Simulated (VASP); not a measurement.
These are PBEsol GGA, VASP's PBE PAW potentials (set 64) (plane waves; VASP 6.6.1) values and carry that method's errors.

VASP ran on this input.

**KPOINTS**
```
Regular mesh
0
Gamma
 5 5 7
```

### POSCAR
```
MnF2
1
    4.4504242602     0.0000000000     0.0000000000
    0.0000000000     4.4504242602     0.0000000000
    0.0000000000     0.0000000000     3.1784000375
Mn F
2 4
Direct
  0.0000000000   0.0000000000   0.0000000000
  0.5000000000   0.5000000000   0.5000000000
  0.3047293508   0.3047293508   0.0000000000
  0.8047293508   0.1952706492   0.5000000000
  0.1952706492   0.8047293508   0.5000000000
  0.6952706492   0.6952706492   0.0000000000
```

**INCAR**
```
ALGO = Normal
EDIFF = 1E-6
EDIFFG = -0.02
ENCUT = 620
GGA = PS
IBRION = 2
ISIF = 3
ISMEAR = 0
ISPIN = 2
LASPH = .TRUE.
LCHARG = .FALSE.
LMAXMIX = 4
LORBIT = 10
LREAL = .FALSE.
LWAVE = .FALSE.
MAGMOM = 4.5 -4.5 -0.0 0.0 0.0 -0.0
NELM = 100
NSW = 40
PREC = Accurate
PSTRESS = 450
SIGMA = 0.05
SYSTEM = MnF2
```

POTCAR, in this order: Mn_pv F (PBE.64 set). Program: vasp_std.

Energy and stress use the plane-wave basis of the starting cell.

Problem. Estimate the energy per atom (σ→0), cell moment, volume per atom.

Solution. 
| Item | Result |
|---|---|
| energy per atom (σ→0) | -6.449 eV/atom |
| cell moment | 0.00 μB |
| volume per atom | 9.83 Å³/atom |

File OSZICAR:
```
...
   8 F= -.22126588E+02 E0= -.22126588E+02  d E =-.453302E-02  mag=    -0.0000
       N       E                     dE             d eps       ncg     rms          rms(c)
DAV:   1    -0.386967355996E+02    0.17317E-02   -0.51845E-02  3072   0.179E+00    0.169E-01
DAV:   2    -0.386964708749E+02    0.26472E-03   -0.10846E-03  3096   0.288E-01    0.104E-01
DAV:   3    -0.386963508252E+02    0.12005E-03   -0.13064E-04  4024   0.976E-02    0.534E-02
DAV:   4    -0.386963390204E+02    0.11805E-04   -0.27833E-05  3552   0.401E-02    0.154E-02
DAV:   5    -0.386963390355E+02   -0.15099E-07   -0.18024E-06  2472   0.121E-02
   9 F= -.22126608E+02 E0= -.22126608E+02  d E =-.455322E-02  mag=     0.0000
```

The compound is MnF2 in the rutile structure. This run relaxes it under an external pressure of 45 GPa, where real MnF2 has left the rutile structure for denser phases. F and E0 in OSZICAR include the pressure–volume term; the energy per atom in the table doesn't. Symmetry was kept, so distortions that lower it aren't found.
